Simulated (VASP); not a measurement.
Write the native input for VASP 6.6.1 that does the following.

```
Task                   : relaxation of cell and atoms
Functional             : BLYP
Dispersion             : D3(BJ)
Potentials or basis    : VASP PAW PBE potentials, release 64 (Li_sv, Zn)
Cutoff                 : 600 eV
k mesh                 : 5 × 5 × 5
Occupations            : fermi-dirac, width 0.05 eV
Spin                   : no spin polarisation
Further INCAR settings : ALGO = Normal; EDIFF = 1e-06; IBRION = 2; EDIFFG = -0.01; NSW = 60; ISIF = 3
```

The structure of Li3Zn lies in POSCAR:

```
Li3Zn
1.0
    4.0549600000      0.0000000000      0.0000000000
    0.0000000000      4.0549600000      0.0000000000
    0.0000000000      0.0000000000      4.0549600000
Li Zn
3 1
Direct
    0.5000000000      0.0000000000      0.0000000000
    0.0000000000      0.5000000000      0.0000000000
    0.0000000000      0.0000000000      0.5000000000
    0.5000000000      0.5000000000      0.5000000000
```

The cell was built by a generator and needn't be a form met in nature.

One way to write it, as run:

INCAR

```
SYSTEM = Li3Zn
AGGAC = 1.0
AGGAX = 1.0
ALDAC = 0.0
ALDAX = 1.0
ALGO = Normal
EDIFF = 1E-6
EDIFFG = -0.01
ENCUT = 600
GGA = B5
IBRION = 2
ISIF = 3
ISMEAR = -1
IVDW = 12
LASPH = .True.
LCHARG = .False.
LREAL = .False.
LWAVE = .False.
NELM = 80
NSW = 60
PREC = Accurate
SIGMA = 0.05
VDW_A1 = 0.4298
VDW_A2 = 4.2359
VDW_S6 = 1.0
VDW_S8 = 2.6996
```

KPOINTS

```
k-points
0
Gamma
  5 5 5
  0 0 0
```

Potentials or basis: VASP PAW PBE potentials, release 64 (Li_sv, Zn).

The run is started by

```sh
$ cat potpaw_PBE.64/Li_sv/POTCAR potpaw_PBE.64/Zn/POTCAR > POTCAR
$ mpirun -np 1 vasp_std > vasp.out
```

It gave:

| Property | Result |
| --- | --- |
| Relaxed volume | 13.34 Å³/atom |
| Relaxed cell | a = 3.765 Å, b = 3.765 Å, c = 3.765 Å, α = 90.00°, β = 90.00°, γ = 90.00° |
| Space group after relaxing (to 0.05 Å) | Pm-3m (No. 221) |
| Energy gained by relaxing | 57.2 meV/atom |
| Ionic steps | 4 |
| Pressure after relaxing | 0.0 GPa |
| Band gap on the k mesh | none (metal or under the smearing width) |
| Dispersion energy per atom | -0.666 eV |

Caveat: the cutoff is under 1.25 times the usual one of these potentials, so pressure, stress and relaxed cells hold a basis-set (Pulay) error; the volume moved by over 15 % at a fixed basis, so the end points are rough; the PAW data sets were made with another functional, which shifts forces and pressure a little; pairwise dispersion overbinds metals, which lowers pressure and volume.

It took 2.6 min on 1 thread of AMD EPYC 7R43 64-Core Processor (Zen 3) (shared host), peak memory 0.15 GiB.
